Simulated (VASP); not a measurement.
# TiCl2 (Fm-3m) in VASP: notebook, part 2 of 4

VASP 6.6.1. Earlier steps stand in the parts before.

## (3) Single point, r2SCAN+U, collinear spin, typed start

This run uses another cell than the first one, of 19.03 Å³/atom, 1.075 times its volume.

Contents of POSCAR:

```
TiCl2
1.0
    0.0000000000      3.0559884730      3.0559884730
    3.0559884730      0.0000000000      3.0559884730
    3.0559884730      3.0559884730      0.0000000000
Ti Cl
1 2
Direct
    0.0000000000      0.0000000000      0.0000000000
    0.2500000000      0.2500000000      0.2500000000
    0.7500000000      0.7500000000      0.7500000000
```

Contents of INCAR.step1:

```
SYSTEM = TiCl2
PREC = Accurate
ENCUT = 520
ISMEAR = 0
SIGMA = 0.02
LREAL = .FALSE.
LASPH = .TRUE.
NELM = 150
ISPIN = 2
MAGMOM = 1 0 0
LMAXMIX = 4
LDAU = .TRUE.
LDAUTYPE = 2
LDAUL = 2 -1
LDAUU = 4 0
LDAUJ = 0 0
NBANDS = 24
GGA = PE
ALGO = Normal
EDIFF = 1E-4
LWAVE = .TRUE.
LCHARG = .FALSE.
```

Contents of INCAR.step2:

```
SYSTEM = TiCl2
PREC = Accurate
ENCUT = 520
EDIFF = 1E-6
ISMEAR = 0
SIGMA = 0.02
LREAL = .FALSE.
LASPH = .TRUE.
NELM = 150
ALGO = Normal
ISIF = 2
LWAVE = .FALSE.
LCHARG = .FALSE.
ISPIN = 2
MAGMOM = 1 0 0
LORBIT = 11
LMAXMIX = 4
LDAU = .TRUE.
LDAUTYPE = 2
LDAUL = 2 -1
LDAUU = 4 0
LDAUJ = 0 0
LDAUPRINT = 1
METAGGA = R2SCAN
LMIXTAU = .TRUE.
NBANDS = 24
ISTART = 1
```

Contents of KPOINTS:

```
regular mesh
0
G
  6 6 6
  0 0 0
```

Potentials or basis: VASP PAW PBE potentials, release 64 (Ti_sv, Cl).

Started as:

```
cat potpaw_PBE.64/Ti_sv/POTCAR potpaw_PBE.64/Cl/POTCAR > POTCAR
cp INCAR.step1 INCAR
mpirun -np 1 vasp_std > vasp.out
cp INCAR.step2 INCAR
mpirun -np 1 vasp_std > vasp.out
```

OUTCAR:

```text
SYSTEM = TiCl2
   PREC = Accurate
   ENCUT = 520
   EDIFF = 1E-6
   ISMEAR = 0
   LREAL = .FALSE.
   LASPH = .TRUE.
   NELM = 150
   ISIF = 2
   ISPIN = 2
   LORBIT = 11
   METAGGA = R2SCAN
   ISTART = 1

 ion  position               nearest neighbor table
   1  0.000  0.000  0.000-   3 2.65   3 2.65   3 2.65   2 2.65   3 2.65   2 2.65   2 2.65   2 2.65

   2  0.250  0.250  0.250-   1 2.65   1 2.65   1 2.65   1 2.65
   3  0.750  0.750  0.750-   1 2.65   1 2.65   1 2.65   1 2.65

  LATTYP: Found a face centered cubic cell.
 ALAT       =     6.1119769460

  Lattice vectors:

 A1 = (   0.0000000000,   3.0559884730,   3.0559884730)
 A2 = (   3.0559884730,   0.0000000000,   3.0559884730)
 A3 = (   3.0559884730,   3.0559884730,   0.0000000000)

Analysis of symmetry for initial positions (statically):
=====================================================================
 Subroutine PRICEL returns:
 Original cell was already a primitive cell.

 Routine SETGRP: Setting up the symmetry group for a
 face centered cubic supercell.

 Subroutine GETGRP returns: Found 48 space group operations
 (whereof 48 operations were pure point group operations)
 out of a pool of 48 trial point group operations.

The static configuration has the point symmetry O_h .

Analysis of symmetry for dynamics (positions and initial velocities):
=====================================================================
 Subroutine PRICEL returns:
 Original cell was already a primitive cell.

 Routine SETGRP: Setting up the symmetry group for a
 face centered cubic supercell.

 Subroutine GETGRP returns: Found 48 space group operations
 (whereof 48 operations were pure point group operations)
 out of a pool of 48 trial point group operations.

The dynamic configuration has the point symmetry O_h .

Analysis of structural, dynamic, and magnetic symmetry:
[... 185 lines left out ...]
  ---------------------------------------------------
  free energy    TOTEN  =       -28.55138827 eV

  energy without entropy =      -28.55138827  energy(sigma->0) =      -28.55138827

 E-fermi :   5.2320     XC(G=0): -10.5549

 val. band max:        5.0740090359   @ k =  -0.3333   0.1667   0.0000
 cond. band min:       8.7336712875   @ k =   0.5000   0.5000   0.0000
 fundamental gap:      3.6596622515
 Fermi energy:         5.2319853156

 spin component 1

 k-point     1 :       0.0000    0.0000    0.0000
  band No.  band energies     occupation
      1     -53.2891      1.00000
      2     -28.6393      1.00000
      3     -28.6392      1.00000
      4     -28.6389      1.00000
      5     -12.1090      1.00000
      6      -9.7102      1.00000
[... 421 lines left out ...]
     23      18.1191      0.00000
     24      18.1274      0.00000
 Fermi energy:         5.2319853156

 spin component 2

 k-point     1 :       0.0000    0.0000    0.0000
  band No.  band energies     occupation
      1     -51.4123      1.00000
      2     -26.6842      1.00000
      3     -26.6842      1.00000
      4     -26.6838      1.00000
      5     -12.0912      1.00000
      6      -9.7229      1.00000
[... 421 lines left out ...]
     23      18.2792      0.00000
     24      19.0060      0.00000

------------------------ aborting loop because EDIFF is reached ----------------------------------------

  FORCE on cell =-STRESS in cart. coord.  units (eV):
  Direction    XX          YY          ZZ          XY          YZ          ZX
  --------------------------------------------------------------------------------------
  -------------------------------------------------------------------------------------
  Total        3.6153132      3.6153132      3.6153132      0.0000000      0.0000000      0.0000000
  in kB      101.4778776    101.4778776    101.4778776      0.0000000      0.0000000      0.0000000
  external PRESSURE =     101.4778776 kB  Pullay stress =       0.0000000 kB

 VOLUME and BASIS-vectors are now :
 -----------------------------------------------------------------------------
  energy-cutoff  :      520.00
  volume of cell :       57.08
      direct lattice vectors                 reciprocal lattice vectors
     0.000000000  3.055988473  3.055988473    -0.163613183  0.163613183  0.163613183
     3.055988473  0.000000000  3.055988473     0.163613183 -0.163613183  0.163613183
     3.055988473  3.055988473  0.000000000     0.163613183  0.163613183 -0.163613183

 POSITION                                       TOTAL-FORCE (eV/Angst)
 -----------------------------------------------------------------------------------
      0.00000      0.00000      0.00000        -0.000000      0.000000      0.000000
      1.52799      1.52799      1.52799         0.000000     -0.000000     -0.000000
      4.58398      4.58398      4.58398         0.000000      0.000000      0.000000
 -----------------------------------------------------------------------------------
    total drift:                                0.000000     -0.000000      0.000000

  FREE ENERGIE OF THE ION-ELECTRON SYSTEM (eV)
  ---------------------------------------------------
  free  energy   TOTEN  =       -28.5513882748 eV

  energy  without entropy=      -28.5513882748  energy(sigma->0) =      -28.55138827

 total charge

# of ion       s       p       d       tot
------------------------------------------
    1        2.089   6.039   1.960  10.089
    2        1.609   3.653   0.000   5.262
    3        1.609   3.653   0.000   5.262
--------------------------------------------------
tot          5.308  13.346   1.960  20.614

 magnetization (x)

# of ion       s       p       d       tot
------------------------------------------
    1        0.019   0.013   1.696   1.727
    2       -0.000  -0.016   0.000  -0.016
    3       -0.000  -0.016   0.000  -0.016
--------------------------------------------------
tot          0.018  -0.019   1.696   1.694
```

OSZICAR.step1:

```text
N       E                     dE             d eps       ncg     rms          rms(c)
DAV:   1     0.254035158580E+03    0.25404E+03   -0.11946E+04  1536   0.109E+03
DAV:   2     0.837256030654E+01   -0.24566E+03   -0.23044E+03  1664   0.314E+02
DAV:   3    -0.125538262518E+02   -0.20926E+02   -0.20589E+02  2096   0.921E+01
DAV:   4    -0.132203139835E+02   -0.66649E+00   -0.66348E+00  1976   0.158E+01
DAV:   5    -0.132350499513E+02   -0.14736E-01   -0.14732E-01  2104   0.223E+00    0.999E+00
DAV:   6    -0.126416495705E+02    0.59340E+00   -0.73688E+00  1688   0.223E+01    0.862E+00
DAV:   7    -0.133348712250E+02   -0.69322E+00   -0.12548E+00  1752   0.868E+00    0.380E+00
DAV:   8    -0.134528451271E+02   -0.11797E+00   -0.25943E-01  1880   0.380E+00    0.240E+00
DAV:   9    -0.135517076219E+02   -0.98862E-01   -0.11380E-01  1856   0.246E+00    0.768E-01
DAV:  10    -0.135681500527E+02   -0.16442E-01   -0.16554E-02  1760   0.107E+00    0.253E-01
DAV:  11    -0.135705139816E+02   -0.23639E-02   -0.17807E-03  2008   0.369E-01    0.105E-01
DAV:  12    -0.135708088372E+02   -0.29486E-03   -0.29669E-04  1672   0.122E-01    0.512E-02
DAV:  13    -0.135709145888E+02   -0.10575E-03   -0.71739E-05  1464   0.558E-02    0.253E-02
DAV:  14    -0.135709288992E+02   -0.14310E-04   -0.11347E-05  1312   0.223E-02
   1 F= -.13570929E+02 E0= -.13570929E+02  d E =-.673158E-51  mag=     1.9999
```

It took 48 s on 1 thread of Intel Xeon 6975P-C (Granite Rapids), shared host; peak memory 0.23 GiB.

What came out:

```yaml
Free_energy: -28.5514 eV
Pressure: 10.1 GPa
Band_gap_on_the_k_mesh: 3.66 eV, indirect (least direct gap 3.80 eV)
Net_moment: 2.00 μB per cell
Site_moments: Ti +1.73; Cl -0.02 μB
Valence_electrons_inside_the_program's_atomic_spheres: Ti 10.09; Cl 5.26
```

Eigenvalues of the final occupation matrices:
```csv
site,spin,trace,eigenvalues
site 1 d,1,1.84,0.05 0.05 0.05 0.84 0.84
site 1 d,2,0.14,0.01 0.01 0.04 0.04 0.04
```

Caveat: the PAW data sets were made with another functional, which shifts forces and pressure a little. The state reached can hang on the start; a lower one may exist.

(Part 2 of 4 ends here.)
